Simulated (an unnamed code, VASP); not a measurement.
# AlN in two plane-wave programs

Aim: how closely do two programs agree when they are given the same cell, functional and k mesh? The structure shown is the end of the unnamed-code relaxation below.

Main program and level: unnamed code; plane waves, with VASP 6.6.1 beside it; PBEsol.

## Step 1: Set-up

Symmetry: P6_3mc, No. 186, hexagonal system. Conventional cell: a = 3.134 Å, b = 3.134 Å, c = 5.023 Å, α = 90.00°, β = 90.00°, γ = 120.00°. Al has 4 N at 1.90 to 1.92 Å nearest. Nearest to N lie 4 Al at 1.90 to 1.92 Å. Farther neighbours and most contacts between anions are not listed.

As a file:

```cif
data_structure
_symmetry_space_group_name_H-M 'P 1'
_symmetry_Int_Tables_number 1
_cell_length_a 3.1336
_cell_length_b 3.1336
_cell_length_c 5.0228
_cell_angle_alpha 90.000
_cell_angle_beta 90.000
_cell_angle_gamma 120.000
_cell_volume 42.71
loop_
_atom_site_label
_atom_site_type_symbol
_atom_site_fract_x
_atom_site_fract_y
_atom_site_fract_z
_atom_site_occupancy
Al1 Al 0.33333 0.66667 0.00074 1
Al2 Al 0.66667 0.33333 0.50074 1
N3 N 0.66667 0.33333 0.11920 1
N4 N 0.33333 0.66667 0.61920 1
```

## Step 2: unnamed code: relaxation, PBEsol

The unnamed code runs on its PAW soft_1 files.

This run makes the geometry at which the two programs are then compared.

File input.yaml:

```yaml
crystal:
  lattice:
    - [3.1134779656, 0.0, 0.0]
    - [-1.5567389828, 2.6963510124, 0.0]
    - [0.0, 0.0, 4.9833627203]
  atoms:
    - { symbol: Al, position: [0.3333333333, 0.6666666667, 0.0009581895] }
    - { symbol: Al, position: [0.6666666667, 0.3333333333, 0.5009581895] }
    - { symbol: "N", position: [0.6666666667, 0.3333333333, 0.1189798005] }
    - { symbol: "N", position: [0.3333333333, 0.6666666667, 0.6189798005] }
kpoints:
  mp_grid: { grid: [10, 10, 6] }
scf:
  occupations: { method: fermi_dirac, width: 0.02 }
hamiltonian:
  xc: pbesol
  pseudopotentials: { kind: paw, paw: { folder: soft_1 }, xc_functional: pbe }
basis:
  ecutwfc: 600
output:
  forces: true
  stress: true
relax:
  f_tol: 0.005
  max_steps: 70
  cell: { stress_tol: 0.02, p_target: -4 }
```

Launch:

```sh
dft run input.yaml --threads 4 --pin off --max-ram 10240MiB --backend cpu --events-out ev --progress --plain --runs-dir out
```

Numbers of over 12 decimals in the logs are rounded to 6 here.

The log of the run:

```text
Engine: dft, aarch64-unknown-linux-gnu
Pseudopotentials: kind: paw
Pseudopotential: Al, paw, valence charge 3, recommended cutoff 420 eV (normal), soft_1/Al.paw
Pseudopotential: N, paw, valence charge 5, recommended cutoff 420 eV (normal), soft_1/N.paw
Functional definition: PBEsol
  exchange = pbesol_x
  correlation = pbesol_c
Crystal: 4 atoms, lattice volume = 41.835 Å³
Basis set: ecut = 600 eV, 1387 PW (Γ), exchange–correlation on 50×50×80 points (8 copies of the dense FFT grid, shifted against one another)
Bands: 12, of which v1, the nominal top of the filled ones, is band 8 counted from 1 (7 counted from 0)
Symmetry: 12 space group operations
Space group: P63mc (ITA 186), of the structure as read, at distance tolerance 3.5e-5 Å
k-points: 56 of 600 (time reversal used)
Non-local potential: Al, projectors of the file, l = 0: 2, l = 1: 2, l = 2: 1
Non-local potential: N, projectors of the file, l = 0: 2, l = 1: 2, l = 2: 1
PAW form: soft (Blöchl's): semilocal exchange-correlation on the pseudo side does not see the compensation charge
PAW frozen core: Al, regenerated for the run's functional, and the local potential with it (the file was generated under x = pbe(κ = 0.804, μ = 0.219515), c = pbe(β = 0.066725))
PAW frozen core: N, regenerated for the run's functional, and the local potential with it (the file was generated under x = pbe(κ = 0.804, μ = 0.219515), c = pbe(β = 0.066725))
PAW one-centre angular grid: Al, 110 points (default); XC on 64 Gauss nodes
PAW one-centre angular grid: N, 110 points (default); XC on 64 Gauss nodes
Initial density: superposition of atomic densities (chi_scale 0.1, normalization cell, long waves kept (reshape's long-wave potential 0.00 eV rms))
Initial wavefunctions: pseudopotential atomic-orbital guess
Functional: x = pbesol(κ = 0.804, μ = 0.123457), c = pbesol(β = 0.046)
SCF iter   1: F=—  HF=-1814.642581 eV  |F-HF|=—  |Δ(HF+E_count)|=         —  Δρ=1.30e-1  dr2=8.75e0  ethr=3.10e-3  ⟨swp⟩=5.9  Hψ=4294  notcnv=0
preconditioner: auto → none  [insulator: Δε(μ)=5.373 eV  Ē_g=14.138 eV  σ=0.020 eV  W_gap=1.00  n_scr=2 (ndim 8)  ℏωp=23.0 eV  f_vac=0.000  D(μ)=0.00/eV (n_scr^D=0)  ε∞_Penn≈3.6]
SCF iter   2: F=—  HF=-1812.046634 eV  |F-HF|=—  |Δ(HF+E_count)|=    2.60e0  Δρ=3.49e-2  dr2=3.64e-1  ethr=3.10e-3  ⟨swp⟩=2.9  Hψ=1976  notcnv=0
SCF iter   3: F=—  HF=-1811.941527 eV  |F-HF|=—  |Δ(HF+E_count)|=   1.05e-1  Δρ=1.29e-2  dr2=4.06e-2  ethr=2.27e-3  ⟨swp⟩=1.0  Hψ=752  notcnv=0
SCF iter   4: F=—  HF=-1811.931031 eV  |F-HF|=—  |Δ(HF+E_count)|=   1.05e-2  Δρ=4.51e-4  dr2=4.49e-5  ethr=2.54e-4  ⟨swp⟩=2.0  Hψ=895  notcnv=0
SCF iter   5: F=—  HF=-1811.931058 eV  |F-HF|=—  |Δ(HF+E_count)|=   2.69e-5  Δρ=5.54e-5  dr2=5.28e-7  ethr=2.80e-7  ⟨swp⟩=2.0  Hψ=1109  notcnv=0
SCF iter   6: F=-1811.931058 eV  HF=-1811.931058 eV  |F-HF|=9.90e-9  |Δ(HF+E_count)|=   5.67e-9  Δρ=5.99e-6  dr2=1.27e-8  ethr=6.25e-10  ⟨swp⟩=4.0  Hψ=2230  notcnv=0
SCF 1 converged in 6 iterations: F = -1811.931058 eV  dr2 = 1.27e-8
  greatest PAW one-centre occupation: 0.787 electrons in one spin orbital (limit 2), on the N atom at site 3 (counted from 0), in its partial waves of l = 0
relax step   1: F+E_penalty+E_count = -1811.93105769 eV  Δ(F+E_penalty+E_count) = +0.000e0 eV  max|allowed force component| = 1.536e-4 eV/Å  Δτ_max = 0.0000 Å  P = +0.003 GPa  Ω = 41.835 Å³  (6 SCF iters, dr2 threshold 1.00e-7 eV, accepted)
[...]
relax step   3: F+E_penalty+E_count = -1811.92020283 eV  Δ(F+E_penalty+E_count) = +8.257e-3 eV  max|allowed force component| = 1.666e-3 eV/Å  Δτ_max = 0.0004 Å  P = -3.941 GPa  Ω = 42.700 Å³  energy of the carried Pulay correction = -5.745e-5 eV  (6 SCF iters, dr2 threshold 4.00e-7 eV, accepted)
[...]
relax step   4: F+E_penalty+E_count = -1811.91985985 eV  Δ(F+E_penalty+E_count) = +3.430e-4 eV  max|allowed force component| = 2.808e-3 eV/Å  Δτ_max = 0.0003 Å  P = -3.998 GPa  Ω = 42.714 Å³  energy of the carried Pulay correction = -5.837e-5 eV  (6 SCF iters, dr2 threshold 1.05e-8 eV, accepted)
[...]
relax step   5: F+E_penalty+E_count = -1811.91991923 eV  Δ(F+E_penalty+E_count) = -5.938e-5 eV  max|allowed force component| = 2.806e-3 eV/Å  Δτ_max = 0.0000 Å  P = -3.998 GPa  Ω = 42.714 Å³  stress off target by 2.24e-3 GPa  SCF on the basis re-selected at this cell (its energy is not comparable with the rows above)  (8 SCF iters)
basis re-selected at this cell: Δ(F+E_penalty+E_count) = -5.938e-5 eV, ΔP = +0.000 GPa vs the last step (what re-selecting the basis moved, of the pressure what is left beyond the Pulay correction that the steps carried, after the strain that the cell walked since its last selection, with what the two solves' SCF thresholds leave and, on support functions, any second-order correction that the steps lacked; it is no measure of the basis error at this ecutwfc). The dense FFT grid was sized anew with the basis: this SCF ran on 27×27×45 points, the steps before it on 25×25×40, so part of this shift can come from that change (see relax.cell in the input reference). [rest of the remark cut]
SCF converged after 8 iterations
Free energy (F): -1811.919919 eV
Harris-Foulkes:  -1811.919919 eV  (|F-HF|=2.27e-13)
Internal energy: -1811.919919 eV  (E = F + TS)
E sigma→0 (E₀):  -1811.919919 eV
Fermi energy:    8.772807 eV
--- Per-component energies (eV) ---
  E_band       = 25.646645
  E_kinetic    = 310.123298
  E_local      = -422.821628  (includes V_loc(G=0)·N_el)
  E_nonlocal   = 89.420016
  E_hartree    = 154.584918
  E_xc         = -195.414112
  E_vxc        = -212.285464  (∫ρ·V_xc dr)
  E_paw        = -1160.467535  (= ΣΔE_a)
  E_vpaw       = -47.959448  (= ΣTr[D̂ρ^β])
  E_aug_tail   = 0.000034  (compensation charges beyond the density's cutoff)
  E_ewald      = -587.439386
  E_core_change = 0.094476  (= ΣΔE_core)
  E_smearing   = -0.000000  (= −TS)
  E_closure    = 0.000000  (closes the sum)
  Σ components = -1811.919919   (vs F -1811.919919, Δ=0.00e0)
--- Forces (eV/Å), atoms counted from 1 ---
  atom   1  Al     0.00000000    -0.00000000     0.00280590
  atom   2  Al     0.00000000     0.00000000     0.00280590
  atom   3  N     -0.00000000     0.00000000    -0.00280583
  atom   4  N      0.00000000    -0.00000000    -0.00280583
  max |Σ_I F_I| component: 1.48e-7 eV/Å
--- Stress (GPa, compression-positive) ---
       -3.997760       0.000000      -0.000000
        0.000000      -3.997760       0.000000
       -0.000000       0.000000      -3.998804
  P = ⅓ Tr σ = -3.9981 GPa (-39.981 kbar)
--- Relaxed structure (4 steps of the walk, 4 accepted, 1 SCFs on fresh bases) ---
  F+E_penalty+E_count = -1811.91991923 eV   max|allowed force component| = 2.806e-3 eV/Å   (the final SCF, on the basis selected at the relaxed cell)
  cell:  # Å, volume = 42.7136 Å³
    - [3.133616, 0.0, 0]
    - [-1.566808, 2.713791, 0]
    - [0, 0.0, 5.022780]
  atoms:
    - { symbol: Al, position: [0.333333, 0.666667, 0.000736336] }
    - { symbol: Al, position: [0.666667, 0.333333, 0.500736] }
    - { symbol: N, position: [0.666667, 0.333333, 0.119202] }
    - { symbol: N, position: [0.333333, 0.666667, 0.619202] }
```

Together with a second run for the bands (not shown), it took 8.4 s on 4 threads of Arm Neoverse V1, shared host.

Reading the cycles: dr2 is the Hartree energy of the density residual (eV), the measure of convergence; HF is the Harris–Foulkes estimate of the energy, which meets the free energy F at convergence.

## Step 3: VASP: single point, PBEsol, pair 1

The same cell, functional, mesh and smearing now go to VASP, with its own data sets.

Lines of VASP's logs that name or quote its potential files are left out.

File INCAR:

```
SYSTEM = AlN
PREC = Accurate
ENCUT = 600
EDIFF = 1E-06
NELM = 120
ISMEAR = -1
SIGMA = 0.02
LREAL = .FALSE.
ALGO = Normal
GGA = PS
NBANDS = 14
LORBIT = 11
LWAVE = .FALSE.
LCHARG = .FALSE.
ISIF = 2
LASPH = .TRUE.
GGA_COMPAT = .FALSE.
EFERMI = MIDGAP
KPAR = 2
```

File POSCAR:

```
AlN
1.0
    3.1336161914      0.0000000000      0.0000000000
   -1.5668080957      2.7137912274      0.0000000000
    0.0000000000      0.0000000000      5.0227798911
Al N
2 2
Direct
    0.3333333333      0.6666666667      0.0007363356
    0.6666666667      0.3333333333      0.5007363356
    0.6666666667      0.3333333333      0.1192016544
    0.3333333333      0.6666666667      0.6192016544
```

File KPOINTS:

```
Automatic mesh
0
Gamma
10 10 6
0 0 0
```

Potentials, in the order of the species: Al and N (PBE family, release 64).

Launch:

```sh
mpirun -np 2 vasp_std
```

The log of the run:

```text
[banner, memory and clock lines left out]
running    2 mpi-ranks, on    1 nodes
 distrk:  each k-point on    1 cores,    2 groups
 distr:  one band on    1 cores,    1 groups

 POSCAR found type information on POSCAR AlN
 POSCAR found :  2 types and       4 ions
|                                                                             |
|               ----> ADVICE to this user running VASP <----                  |
|                                                                             |
|     You enforced a specific xc type in the INCAR file but a different       |
|     [... a line on the potential file left out ...]
|     I HOPE YOU KNOW WHAT YOU ARE DOING!                                     |
|                                                                             |

 LDA part: xc-table for (Slater+PW92), standard interpolation
 POSCAR, INCAR and KPOINTS ok, starting setup
 FFT: planning ... GRIDC
 FFT: planning ... GRID_SOFT
 FFT: planning ... GRID
 WAVECAR not read
 entering main loop
       N       E                     dE             d eps       ncg     rms          rms(c)
DAV:   1     0.497978742257E+02    0.49798E+02   -0.80054E+03  1576   0.114E+03
DAV:   2    -0.312655634051E+02   -0.81063E+02   -0.73552E+02  2186   0.217E+02
DAV:   3    -0.356398309226E+02   -0.43743E+01   -0.43540E+01  2120   0.546E+01
DAV:   4    -0.356729933490E+02   -0.33162E-01   -0.33157E-01  1766   0.524E+00
DAV:   5    -0.356734151239E+02   -0.42177E-03   -0.42174E-03  2108   0.590E-01    0.115E+01
DAV:   6    -0.313459724339E+02    0.43274E+01   -0.11929E+01  2006   0.266E+01    0.414E+00
DAV:   7    -0.313423202488E+02    0.36522E-02   -0.71375E-01  1742   0.606E+00    0.283E+00
DAV:   8    -0.313108804727E+02    0.31440E-01   -0.87777E-02  1868   0.287E+00    0.558E-01
DAV:   9    -0.313047883837E+02    0.60921E-02   -0.19560E-02  2120   0.107E+00    0.252E-01
DAV:  10    -0.313051860177E+02   -0.39763E-03   -0.18070E-03  1748   0.307E-01    0.166E-01
DAV:  11    -0.313050867681E+02    0.99250E-04   -0.19481E-04  2072   0.111E-01    0.358E-02
DAV:  12    -0.313050856878E+02    0.10802E-05   -0.72819E-06  1934   0.253E-02    0.595E-03
DAV:  13    -0.313050853363E+02    0.35152E-06   -0.42113E-06  2048   0.164E-02
   1 F= -.31305085E+02 E0= -.31305085E+02  d E =0.000000E+00
```

Parts of OUTCAR (step 3):

```text
ion  position               nearest neighbor table
   1  0.333  0.667  0.001-   3 1.90   3 1.90   3 1.90   4 1.92   2 3.10   2 3.10   2 3.10   2 3.10
                             2 3.10   2 3.10
   2  0.667  0.333  0.501-   4 1.90   4 1.90   4 1.90   3 1.92   1 3.10   1 3.10   1 3.10   1 3.10
                             1 3.10   1 3.10
   3  0.667  0.333  0.119-   1 1.90   1 1.90   1 1.90   2 1.92
   4  0.333  0.667  0.619-   2 1.90   2 1.90   2 1.90   1 1.92

  LATTYP: Found a hexagonal cell.
 ALAT       =     3.1336161914
 C/A-ratio  =     1.6028701616

 Subroutine GETGRP returns: Found 12 space group operations
 (whereof  6 operations were pure point group operations)

The static configuration has the point symmetry C_3v.
 The point group associated with its full space group is C_6v.

 Found     56 irreducible k-points:

   k-points           NKPTS =     56   k-points in BZ     NKDIM =     56   number of bands    NBANDS=     14

   dimension x,y,z NGX =    28 NGY =   28 NGZ =   40
   dimension x,y,z NGXF=    56 NGYF=   56 NGZF=   80

   ENCUT  =  600.0 eV  44.10 Ry    6.64 a.u.   6.26  6.26 10.03*2*pi/ulx,y,z

   NELECT =      16.0000    total number of electrons

 k-points in reciprocal lattice and weights: Automatic mesh
   0.00000000  0.00000000  0.00000000       0.002
   0.10000000  0.00000000  0.00000000       0.010
   0.20000000  0.00000000  0.00000000       0.010
   0.30000000  0.00000000  0.00000000       0.010
   0.40000000  0.00000000  0.00000000       0.010
   0.50000000  0.00000000  0.00000000       0.005
   0.10000000  0.10000000  0.00000000       0.010
   0.20000000  0.10000000  0.00000000       0.020
   0.30000000  0.10000000  0.00000000       0.020
[...]
0.40000000  0.20000000  0.50000000       0.010
   0.30000000  0.30000000  0.50000000       0.010

 average (electrostatic) potential at core
       1 -71.6689       2 -71.6689       3 -60.2495       4 -60.2495

 E-fermi :   7.8143

 k-point     1 :       0.0000    0.0000    0.0000
  band No.  band energies     occupation
    ...
      4       4.9945      2.00000
      5       4.9945      2.00000
      6       5.6397      2.00000
      7       5.6397      2.00000
      8       5.8425      2.00000
      9       9.7861      0.00000
     10      12.2376      0.00000
     11      16.1696      0.00000
     12      16.7404      0.00000
     13      16.7404      0.00000
    ...

 k-point     2 :       0.1000    0.0000    0.0000
  band No.  band energies     occupation
    ...
      4       4.4126      2.00000
      5       4.8322      2.00000
      6       5.0627      2.00000
      7       5.6179      2.00000
      8       5.7866      2.00000
      9      10.3707      0.00000
     10      12.7480      0.00000
     11      15.6617      0.00000
     12      15.9448      0.00000
     13      17.0991      0.00000
    ...

 k-point     3 :       0.2000    0.0000    0.0000
  band No.  band energies     occupation
    ...
      4       3.1075      2.00000
      5       3.9557      2.00000
      6       4.4795      2.00000
      7       5.5137      2.00000
      8       5.5840      2.00000
      9      11.4084      0.00000
     10      13.4092      0.00000
     11      14.3121      0.00000
     12      15.3252      0.00000
     13      17.5663      0.00000
    ...

  Total       -1.0963513     -1.0963513     -1.0975323      0.0000000      0.0000000      0.0000000
  in kB      -41.1238676    -41.1238676    -41.1681647      0.0000000      0.0000000      0.0000000
  external PRESSURE =     -41.1386333 kB  Pullay stress =       0.0000000 kB

  energy-cutoff  :      600.00
  volume of cell :       42.71
      direct lattice vectors                 reciprocal lattice vectors
     3.133616191  0.000000000  0.000000000     0.319120128  0.184244092  0.000000000
    -1.566808096  2.713791227  0.000000000     0.000000000  0.368488184  0.000000000
     0.000000000  0.000000000  5.022779891     0.000000000  0.000000000  0.199092937

 POSITION                                       TOTAL-FORCE (eV/Angst)
 -----------------------------------------------------------------------------------
     -0.00000      1.80919      0.00370         0.000000      0.000000      0.003012
      1.56681      0.90460      2.51509         0.000000      0.000000      0.003012
      1.56681      0.90460      0.59872        -0.000000     -0.000000     -0.003012
     -0.00000      1.80919      3.11011         0.000000      0.000000     -0.003012
 -----------------------------------------------------------------------------------
    total drift:                               -0.000000      0.000000     -0.000487

  FREE ENERGIE OF THE ION-ELECTRON SYSTEM (eV)
  ---------------------------------------------------
  free  energy   TOTEN  =       -31.3050853363 eV

  energy  without entropy=      -31.3050853363  energy(sigma->0) =      -31.30508534

 total charge
# of ion       s       p       d       tot
------------------------------------------
    1        0.366   0.431   0.000   0.796
    2        0.366   0.431   0.000   0.796
    3        1.213   2.601   0.000   3.815
    4        1.213   2.601   0.000   3.815
--------------------------------------------------
tot          3.157   6.064   0.000   9.222

[... 3 further parts left out ...]
```

The run ends at a pressure of -4.11 GPa, with forces up to 0.0030 eV/Å.

## Step 4: Side by side

Known differences besides the potentials themselves: the unnamed code makes its cores anew for this functional, VASP keeps those of its PBE data sets; the unnamed code's pressure holds a Pulay correction, VASP's none. Total energies have different zeros and are not compared.

The two programs side by side:

| quantity | unnamed code | VASP | difference |
| --- | --- | --- | --- |
| pressure (GPa) | -4.00 | -4.11 | +0.12 |
| gap on the k mesh (eV) | 3.929 | 3.944 | -0.015 |

A gap on the mesh is an upper bound, since the band edges may lie between its points.

## Step 5: unnamed code: relaxation, PBEsol

This run makes the geometry at which the two programs are then compared. The cell compared in this pair holds 40.85 Å³, against 42.71 Å³ for the pair before.

The structure compared here is the end of the unnamed-code relaxation.

input.yaml, as its differences from that of step 2:

```diff
@@ -25,2 +25,2 @@
   max_steps: 70
-  cell: { stress_tol: 0.02, p_target: -4 }
+  cell: { stress_tol: 0.02, p_target: 5 }
```

Launch:

```sh
dft run input.yaml --threads 4 --pin off --max-ram 10240MiB --backend cpu --events-out ev --progress --plain --runs-dir out
```

The log of the run:

```text
[...]
Crystal: 4 atoms, lattice volume = 41.835 Å³
Basis set: ecut = 600 eV, 1387 PW (Γ), exchange–correlation on 50×50×80 points (8 copies of the dense FFT grid, shifted against one another)
Bands: 12, of which v1, the nominal top of the filled ones, is band 8 counted from 1 (7 counted from 0)
Symmetry: 12 space group operations
[...]
k-points: 56 of 600 (time reversal used)
[...]
--- Relaxed structure (5 steps of the walk, 5 accepted, 1 SCFs on fresh bases) ---
[...]
cell:  # Å, volume = 40.8517 Å³
    - [3.090735, 0.0, 0.0]
    - [-1.545368, 2.676655, 0]
    - [0.0, 0, 4.938056]
  atoms:
    - { symbol: Al, position: [0.333333, 0.666667, 0.00121386] }
    - { symbol: Al, position: [0.666667, 0.333333, 0.501214] }
    - { symbol: N, position: [0.666667, 0.333333, 0.118724] }
    - { symbol: N, position: [0.333333, 0.666667, 0.618724] }
[key lines of the parts left out:]
SCF converged after 9 iterations
Free energy (F): -1811.915992 eV
Fermi energy:    9.454776 eV
P = ⅓ Tr σ = 4.9987 GPa (49.987 kbar)
```

Together with a second run for the bands (not shown), it took 8.6 s on 4 threads of Arm Neoverse V1, shared host.

[end of part 1 of 2]

[Lines on the potential files, build, host, timing and source positions are cut from VASP's logs without a mark.]

[Logs are printed without paths, hosts, clocks, repeated set-up lines and the standing remarks that a program may print on its own settings, such as how far it seeks lower states.]

[Hosts, paths, dates, database ids (printed as entryN), source tags and the programs' standing remarks are cut or masked in the printed files.]

[VASP runs that did not converge can be left out without a line of their own.]
